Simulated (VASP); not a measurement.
# BeAu with LDA: from relaxation to properties, part 4 of 5

Aim: relax BeAu, then compute properties on the relaxed cell. The start is a cell from a database of measured crystal structures.

VASP 6.6.1; LDA; plane waves and PAW (Be, Au).

So far. Step 5 (Bands along the symmetry lines (LDA)): There is no gap at this level. Step 6 (Density of states (LDA)): The finer mesh and the other smearing move the Fermi level by -0.04 eV from the 5×5×5 run, a small shift, which tests the Fermi level alone. Of the states within 0.3 eV of the Fermi level, the largest shares in the PAW spheres are Au d 24 %, Au p 22 % and Be p 15 %. The rest lies in smaller channels or between the spheres. The relaxed cell has a = 4.626 Å (conventional setting).

The database entry behind the starting cell is an old determination (1947), so it need not match the best structure at ambient conditions.

### Step 7. Zone-centre phonons (LDA)

Zone-centre modes test whether the atoms sit at a minimum within this cell. IBRION = 8 takes the force constants from linear response, which needs tightly converged orbitals.

INCAR reads:

```
SYSTEM = BeAu
PREC = Accurate
ENCUT = 400
EDIFF = 1E-08
NELM = 100
ISMEAR = 1
SIGMA = 0.2
LREAL = .FALSE.
ALGO = Normal
GGA = CA
NBANDS = 34
LASPH = .TRUE.
LORBIT = 11
LWAVE = .FALSE.
LCHARG = .FALSE.
KPAR = 4
IBRION = 8
ISIF = 2
```

POSCAR reads:

```
BeAu
1.0
    4.6257473036      0.0000000000      0.0000000000
    0.0000000000      4.6257473036      0.0000000000
    0.0000000000      0.0000000000      4.6257473036
Be Au
4 4
Direct
    0.8454358348      0.8454358348      0.8454358348
    0.6545641652      0.1545641652      0.3454358348
    0.3454358348      0.6545641652      0.1545641652
    0.1545641652      0.3454358348      0.6545641652
    0.1529723067      0.1529723067      0.1529723067
    0.3470276933      0.8470276933      0.6529723067
    0.6529723067      0.3470276933      0.8470276933
    0.8470276933      0.6529723067      0.3470276933
```

KPOINTS reads:

```
Automatic mesh
0
Gamma
7 7 7
0 0 0
```

PAW data sets: Be and Au (LDA family, release 64).

On the command line:

```sh
mpirun -np 4 vasp_std
```

The program printed:

```text
[... set-up lines as in an earlier step ...]
 entering main loop
       N       E                     dE             d eps       ncg     rms          rms(c)
DAV:   1     0.228646846990E+03    0.22865E+03   -0.21757E+04  1632   0.117E+03
DAV:   2    -0.334241078279E+02   -0.26207E+03   -0.25228E+03  1768   0.262E+02
DAV:   3    -0.417446432225E+02   -0.83205E+01   -0.82366E+01  2020   0.441E+01
DAV:   4    -0.418121982757E+02   -0.67555E-01   -0.67459E-01  1902   0.417E+00
DAV:   5    -0.418128777702E+02   -0.67949E-03   -0.67877E-03  1996   0.416E-01    0.226E+01
DAV:   6    -0.363898584140E+02    0.54230E+01   -0.23306E+01  1856   0.322E+01    0.123E+01
DAV:   7    -0.362825319469E+02    0.10733E+00   -0.82370E-01  1824   0.565E+00    0.642E+00
DAV:   8    -0.362101435952E+02    0.72388E-01   -0.25156E-02  1942   0.789E-01    0.646E-01
DAV:   9    -0.362077502163E+02    0.23934E-02   -0.49823E-03  1984   0.492E-01    0.115E-01
DAV:  10    -0.362077974501E+02   -0.47234E-04   -0.22464E-04  1850   0.755E-02    0.836E-02
DAV:  11    -0.362077802632E+02    0.17187E-04   -0.20619E-05  1960   0.306E-02    0.441E-03
DAV:  12    -0.362077802875E+02   -0.24261E-07   -0.12109E-06  1924   0.538E-03    0.947E-04
DAV:  13    -0.362077802835E+02    0.39545E-08   -0.17908E-08  1552   0.660E-04
   1 F= -.36207780E+02 E0= -.36205892E+02  d E =-.566402E-02
 Linear response reoptimize wavefunctions to high precision
DAV:   1    -0.362077802832E+02    0.33833E-09   -0.25664E-09  1212   0.283E-04
DAV:   2    -0.362077802832E+02   -0.26375E-10   -0.27310E-10   994   0.959E-05
 Linear response DOF=           2
 Linear response progress:
  Degree of freedom:   1/  2
       N       E                     dE             d eps       ncg     rms          rms(c)
RMM:   1    -0.100708487923E-01   -0.10071E-01    0.76951E-03 31206   0.490E-01
RMM:   2    -0.957828137212E-02    0.49257E-03   -0.32668E-04 18863   0.793E-02    0.770E-02
RMM:   3    -0.947988754657E-02    0.98394E-04   -0.35367E-04 19148   0.723E-02    0.360E-02
RMM:   4    -0.953968075713E-02   -0.59793E-04   -0.92308E-05 19176   0.360E-02    0.992E-03
RMM:   5    -0.956062462313E-02   -0.20944E-04   -0.36624E-06 19486   0.812E-03    0.329E-03
RMM:   6    -0.956542335817E-02   -0.47987E-05   -0.17186E-07 19649   0.211E-03    0.877E-04
RMM:   7    -0.956550629318E-02   -0.82935E-07    0.12677E-08 19849   0.707E-04    0.285E-04
RMM:   8    -0.956505089065E-02    0.45540E-06    0.17335E-08 19909   0.264E-04    0.788E-05
RMM:   9    -0.956504189829E-02    0.89924E-08    0.45829E-09 20127   0.131E-04    0.198E-05
 first order change of Fermi-energy   0.62678E-02
 force on displaced ion       1 direction 1 :  -3.674  -0.974  -0.974
 Linear response progress:
  Degree of freedom:   2/  2
       N       E                     dE             d eps       ncg     rms          rms(c)
RMM:   1    -0.300428471720E+00   -0.30043E+00   -0.28090E-01 19255   0.290E+00
RMM:   2    -0.293068413922E+00    0.73601E-02   -0.37634E-03 17568   0.329E-01    0.160E-01
RMM:   3    -0.292685496025E+00    0.38292E-03   -0.61721E-04 19675   0.112E-01    0.895E-02
RMM:   4    -0.292805548692E+00   -0.12005E-03   -0.42958E-04 19579   0.908E-02    0.228E-02
RMM:   5    -0.292852775303E+00   -0.47227E-04   -0.18209E-05 19765   0.203E-02    0.770E-03
RMM:   6    -0.292848974846E+00    0.38005E-05   -0.60624E-07 20011   0.347E-03    0.206E-03
RMM:   7    -0.292830030342E+00    0.18945E-04   -0.23270E-07 20040   0.184E-03    0.868E-04
RMM:   8    -0.292819979174E+00    0.10051E-04   -0.10305E-07 19977   0.122E-03    0.168E-04
RMM:   9    -0.292818272621E+00    0.17066E-05   -0.42959E-08 20195   0.435E-04    0.398E-05
RMM:  10    -0.292817804224E+00    0.46840E-06   -0.53753E-08 20734   0.246E-04    0.225E-05
RMM:  11    -0.292817645592E+00    0.15863E-06   -0.90769E-08 20932   0.229E-04    0.564E-06
RMM:  12    -0.292817577310E+00    0.68282E-07   -0.99293E-08 21671   0.223E-04    0.296E-06
RMM:  13    -0.292817590219E+00   -0.12909E-07   -0.69714E-08 21902   0.220E-04    0.935E-07
RMM:  14    -0.292817598290E+00   -0.80709E-08   -0.44107E-08 21622   0.219E-04    0.513E-07
 first order change of Fermi-energy  -0.38138E-02
 force on displaced ion       5 direction 1 :  -9.249   0.613   0.613
 Linear response finished
```

Wall time 2.6 min (4 MPI ranks of AMD EPYC 9R45, shared host); peak memory 2.9 GiB; 10 min of CPU time.

OUTCAR, selected parts (step 7):

```text
   k-points           NKPTS =     24   k-points in BZ     NKDIM =     24   number of bands    NBANDS=     34

   NELECT =      52.0000    total number of electrons

  Total       -0.1143550     -0.1143550     -0.1143550      0.0000000      0.0000000      0.0000000
  in kB       -1.8510580     -1.8510580     -1.8510580      0.0000000      0.0000000      0.0000000
  external PRESSURE =      -1.8510580 kB  Pullay stress =       0.0000000 kB

 POSITION                                       TOTAL-FORCE (eV/Angst)
 -----------------------------------------------------------------------------------
      3.91077      3.91077      3.91077        -0.001856     -0.001856     -0.001856
      3.02785      0.71497      1.59790         0.001856      0.001856     -0.001856
      1.59790      3.02785      0.71497        -0.001856      0.001856      0.001856
      0.71497      1.59790      3.02785         0.001856     -0.001856      0.001856
      0.70761      0.70761      0.70761        -0.006274     -0.006274     -0.006274
      1.60526      3.91814      3.02048         0.006274      0.006274     -0.006274
      3.02048      1.60526      3.91814        -0.006274      0.006274      0.006274
      3.91814      3.02048      1.60526         0.006274     -0.006274      0.006274
 -----------------------------------------------------------------------------------
    total drift:                                0.000000      0.000000     -0.000000

 Eigenvectors and eigenvalues of the dynamical matrix
 ----------------------------------------------------

   1 f  =   12.660954 THz    79.551119 2PiTHz  422.323963 cm-1    52.361474 meV
             X         Y         Z           dx          dy          dz
      3.910773  3.910773  3.910773     0.288643    0.288643    0.288643
      3.027848  0.714975  1.597899    -0.288643   -0.288643    0.288643
      1.597899  3.027848  0.714975     0.288643   -0.288643   -0.288643
      0.714975  1.597899  3.027848    -0.288643    0.288643   -0.288643
      0.707611  0.707611  0.707611    -0.004310   -0.004310   -0.004310
      1.605262  3.918136  3.020485     0.004310    0.004310   -0.004310
      3.020485  1.605262  3.918136    -0.004310    0.004310    0.004310
      3.918136  3.020485  1.605262     0.004310   -0.004310    0.004310

   2 f  =   12.443064 THz    78.182079 2PiTHz  415.055950 cm-1    51.460356 meV
             X         Y         Z           dx          dy          dz
      3.910773  3.910773  3.910773    -0.122968   -0.050568   -0.103958
      3.027848  0.714975  1.597899    -0.142292   -0.069530    0.119679
      1.597899  3.027848  0.714975     0.372489   -0.357266   -0.404917
      0.714975  1.597899  3.027848     0.391813   -0.376228    0.420639
      0.707611  0.707611  0.707611     0.028171    0.057228   -0.056448
      1.605262  3.918136  3.020485     0.026463    0.061207    0.053085
      3.020485  1.605262  3.918136    -0.081560    0.030113    0.006705
      3.918136  3.020485  1.605262    -0.079851    0.034092   -0.010069

   3 f  =   12.443064 THz    78.182079 2PiTHz  415.055950 cm-1    51.460356 meV
             X         Y         Z           dx          dy          dz
      3.910773  3.910773  3.910773    -0.096278   -0.119459   -0.168539
      3.027848  0.714975  1.597899    -0.471371   -0.487534    0.473703
      1.597899  3.027848  0.714975    -0.244574    0.299500    0.242581
      0.714975  1.597899  3.027848     0.130519   -0.068575    0.062583
      0.707611  0.707611  0.707611     0.076842   -0.037022    0.000271
      1.605262  3.918136  3.020485     0.043680    0.040215   -0.065566
      3.020485  1.605262  3.918136    -0.003911    0.000018   -0.085999
      3.918136  3.020485  1.605262     0.029250    0.077255    0.020704

   4 f  =   12.443064 THz    78.182079 2PiTHz  415.055950 cm-1    51.460356 meV
             X         Y         Z           dx          dy          dz
      3.910773  3.910773  3.910773    -0.467085   -0.475112   -0.450940
      3.027848  0.714975  1.597899     0.011005   -0.005967    0.061980
[...]
3.027848  0.714975  1.597899    -0.218362    0.293067    0.158583
      1.597899  3.027848  0.714975    -0.175932   -0.244287    0.160816
      0.714975  1.597899  3.027848    -0.146770    0.309783    0.476180
      0.707611  0.707611  0.707611     0.041718    0.061689   -0.105876
      1.605262  3.918136  3.020485     0.046414   -0.069429   -0.030359
      3.020485  1.605262  3.918136     0.036373    0.058997   -0.030719
      3.918136  3.020485  1.605262     0.031677   -0.072121   -0.105517

   7 f  =    8.870685 THz    55.736157 2PiTHz  295.894200 cm-1    36.686189 meV
             X         Y         Z           dx          dy          dz
      3.910773  3.910773  3.910773     0.401999   -0.412231   -0.018556
      3.027848  0.714975  1.597899     0.394420   -0.268228    0.184111
      1.597899  3.027848  0.714975    -0.205287   -0.421236    0.152548
      0.714975  1.597899  3.027848    -0.197708   -0.277233    0.013008
      0.707611  0.707611  0.707611    -0.092605    0.090042    0.005083
      1.605262  3.918136  3.020485    -0.091384    0.055964   -0.040491
      3.020485  1.605262  3.918136     0.050534    0.091492   -0.035408
      3.918136  3.020485  1.605262     0.049313    0.057415    0.000000

   8 f  =    8.806901 THz    55.335388 2PiTHz  293.766583 cm-1    36.422398 meV
             X         Y         Z           dx          dy          dz
      3.910773  3.910773  3.910773    -0.176322   -0.227382    0.403704
      3.027848  0.714975  1.597899     0.176322    0.227382    0.403704
      1.597899  3.027848  0.714975    -0.176322    0.227382   -0.403704
      0.714975  1.597899  3.027848     0.176322   -0.227382   -0.403704
      0.707611  0.707611  0.707611    -0.024531   -0.028530    0.053061
      1.605262  3.918136  3.020485     0.024531    0.028530    0.053061
      3.020485  1.605262  3.918136    -0.024531    0.028530   -0.053061
      3.918136  3.020485  1.605262     0.024531   -0.028530   -0.053061

   9 f  =    8.806901 THz    55.335388 2PiTHz  293.766583 cm-1    36.422398 meV
             X         Y         Z           dx          dy          dz
      3.910773  3.910773  3.910773    -0.364358    0.334878    0.029480
      3.027848  0.714975  1.597899     0.364358   -0.334878    0.029480
      1.597899  3.027848  0.714975    -0.364358   -0.334878   -0.029480
      0.714975  1.597899  3.027848     0.364358    0.334878   -0.029480
      0.707611  0.707611  0.707611    -0.047107    0.044798    0.002309
      1.605262  3.918136  3.020485     0.047107   -0.044798    0.002309
      3.020485  1.605262  3.918136    -0.047107   -0.044798   -0.002309
      3.918136  3.020485  1.605262     0.047107    0.044798   -0.002309

  10 f  =    8.534547 THz    53.624137 2PiTHz  284.681829 cm-1    35.296032 meV
             X         Y         Z           dx          dy          dz
      3.910773  3.910773  3.910773     0.304079    0.166390   -0.453182
      3.027848  0.714975  1.597899     0.041777    0.316331    0.313764
      1.597899  3.027848  0.714975    -0.361399    0.058547   -0.391534
      0.714975  1.597899  3.027848    -0.099098    0.208489    0.252117
      0.707611  0.707611  0.707611     0.022163   -0.013113   -0.094197
      1.605262  3.918136  3.020485    -0.061948   -0.032467    0.124009
      3.020485  1.605262  3.918136    -0.009906   -0.047694   -0.102155
      3.918136  3.020485  1.605262     0.074205   -0.067049    0.131967

  11 f  =    8.534547 THz    53.624137 2PiTHz  284.681829 cm-1    35.296032 meV
             X         Y         Z           dx          dy          dz
      3.910773  3.910773  3.910773    -0.135632    0.078311    0.121428
      3.027848  0.714975  1.597899     0.480223   -0.273736    0.205910
      1.597899  3.027848  0.714975     0.319122    0.423530   -0.075913
      0.714975  1.597899  3.027848    -0.296733    0.071482    0.403251
    [... 145 further lines ...]
      3.020485  1.605262  3.918136    -0.040114    0.484018   -0.056181
      3.918136  3.020485  1.605262    -0.040174    0.484078   -0.056737

 ELASTIC MODULI CONTR FROM IONIC RELAXATION (kBar)
 Direction    XX          YY          ZZ          XY          YZ          ZX
 --------------------------------------------------------------------------------
 XX        -151.5902     53.8075     53.8075      0.0000     -0.0000      0.0000
 YY          53.8075   -151.5902     53.8075      0.0000     -0.0000      0.0000
 ZZ          53.8075     53.8075   -151.5902     -0.0000     -0.0000      0.0000
 XY           0.0000      0.0000     -0.0000   -163.8271      0.0000      0.0000
 YZ          -0.0000     -0.0000     -0.0000      0.0000   -163.8271     -0.0000
 ZX           0.0000      0.0000      0.0000      0.0000     -0.0000   -163.8271
 --------------------------------------------------------------------------------

[... 8 parts as in an earlier step ...]

[... 2 further parts left out ...]
```

Energies printed during the response cycles are not total energies of the cell.

This step gave:

```
bands                     : 34
pressure of the cell      : -0.1851 GPa
largest force of the cell : 0.01087 eV/Å
Fermi energy              : 9.282 eV
```

The modes at Γ (shares of kinetic energy by element, %):

| mode | frequency (cm⁻¹) | symmetry | Be % | Au % |
| --- | --- | --- | --- | --- |
| 1 | -0.1 | acoustic | 4 | 96 |
| 2 | -0.1 | acoustic | 4 | 96 |
| 3 | -0.1 | acoustic | 4 | 96 |
| 4 | 71.1 | A | 0 | 100 |
| 5 | 105.1 | E | 2 | 98 |
| 6 | 105.1 | E | 2 | 98 |
| 7 | 105.2 | T | 6 | 94 |
| 8 | 105.2 | T | 6 | 94 |
| 9 | 105.2 | T | 6 | 94 |
| 10 | 128.4 | T | 4 | 96 |
| 11 | 128.4 | T | 4 | 96 |
| 12 | 128.4 | T | 4 | 96 |
| 13 | 284.7 | T | 93 | 7 |
| 14 | 284.7 | T | 93 | 7 |
| 15 | 284.7 | T | 93 | 7 |
| 16 | 293.8 | E | 98 | 2 |
| 17 | 293.8 | E | 98 | 2 |
| 18 | 295.9 | T | 95 | 5 |
| 19 | 295.9 | T | 95 | 5 |
| 20 | 295.9 | T | 95 | 5 |
| 21 | 415.1 | T | 97 | 3 |
| 22 | 415.1 | T | 97 | 3 |
| 23 | 415.1 | T | 97 | 3 |
| 24 | 422.3 | A | 100 | 0 |

Displacements in mode 4 (71.1 cm⁻¹), the largest set to 1:
```
Be1  0.07  0.07  0.07
Be2 -0.07 -0.07  0.07
Be3  0.07 -0.07 -0.07
Be4 -0.07  0.07 -0.07
Au5  1.00  1.00  1.00
Au6 -1.00 -1.00  1.00
Au7  1.00 -1.00 -1.00
Au8 -1.00  1.00 -1.00
```

Displacements in mode 8 (105.2 cm⁻¹), the largest set to 1:
```
Be1  0.61 -0.87  0.37
Be2  0.21 -0.54 -0.49
Be3 -0.14  0.67 -0.91
Be4  0.26  1.00  0.79
Au5 -0.10  0.66  0.60
Au6  0.29  0.85 -0.59
Au7  0.08 -0.86 -0.17
Au8 -0.31 -0.66  0.18
```

The three acoustic modes lie within 0.1 cm⁻¹ of zero, and all others are real. By the characters of their eigenvectors the optical modes sort into (cm⁻¹) Raman active: A 71, E 105, T 105, T 128, T 285, E 294, T 296, T 415, A 422; infrared active: T 105, T 128, T 285, T 296, T 415.

(Part 4 of 5 ends here.)

[Lines on the potential files, build, host, timing and source positions are cut from VASP's logs without a mark.]

[Logs are printed without paths, hosts, clocks, repeated set-up lines and the standing remarks that a program may print on its own settings, such as how far it seeks lower states.]

[Hosts, paths, dates, database ids (printed as entryN), source tags and the programs' standing remarks are cut or masked in the printed files.]

[A measured line is paired with the nearest computed mode of its activity, which favours agreement.]

[In band tables of VASP the shares of atoms and orbitals are scaled to a sum of 1 inside the atoms' spheres.]
